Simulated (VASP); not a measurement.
Method: PBE GGA, VASP's PBE PAW potentials (set 64) (plane waves; VASP).

The input files of a VASP run:

File POSCAR:
```
Yb
1
    0.0000000000     2.6563681982     2.6563681982
    2.6563681982     0.0000000000     2.6563681982
    2.6563681982     2.6563681982     0.0000000000
Yb
1
Direct
  0.0000000000   0.0000000000   0.0000000000
```

**KPOINTS**
```
Automatic mesh
0
Gamma
8 8 8
0 0 0
```

**INCAR**
```
LMAXMIX = 6   ! l cut-off of mixed one-centre charges
LCHARG = F
ALGO = Normal
EDIFF = 1E-7   ! SCF stop (eV)
LWAVE = F
LREAL = F
SIGMA = 0.05   ! width (eV)
LASPH = T   ! aspherical one-centre terms
PREC = Accurate
ISIF = 2   ! forces and stress, cell fixed
ENCUT = 520
GGA = PE   ! PBE
NELM = 100
ISMEAR = 0
SYSTEM = Yb
```

POTCAR, in this order: Yb_2 (PBE.64 set). Program: vasp_std.

The filled 4f shell of divalent Yb is frozen in the core of the potential, so the 4f levels are missing from the bands.

What does the run give for the energy per atom (σ→0), pressure?

The energy per atom (σ→0) is -141.6 kJ/mol of atoms and the pressure is 1.04 GPa.

OSZICAR:
```
...
DAV:   5    -0.145379560193E+01   -0.25691E-06   -0.25690E-06   680   0.825E-03    0.816E+00
DAV:   6    -0.146252748116E+01   -0.87319E-02   -0.10278E-03   576   0.301E-01    0.489E+00
DAV:   7    -0.146752489309E+01   -0.49974E-02   -0.22022E-03   560   0.465E-01    0.491E-02
DAV:   8    -0.146752056095E+01    0.43321E-05   -0.45758E-05   504   0.677E-02    0.170E-02
DAV:   9    -0.146752127432E+01   -0.71337E-06   -0.57108E-06   648   0.241E-02    0.322E-03
DAV:  10    -0.146752049036E+01    0.78396E-06   -0.19093E-06   464   0.111E-02    0.281E-03
DAV:  11    -0.146752055709E+01   -0.66729E-07   -0.83026E-08   376   0.260E-03
   1 F= -.14675206E+01 E0= -.14673647E+01  d E =-.311721E-03
```

The crystal is elemental Yb in the fcc structure. This cell is one point of a volume scan, at 0.94 of the reference volume.
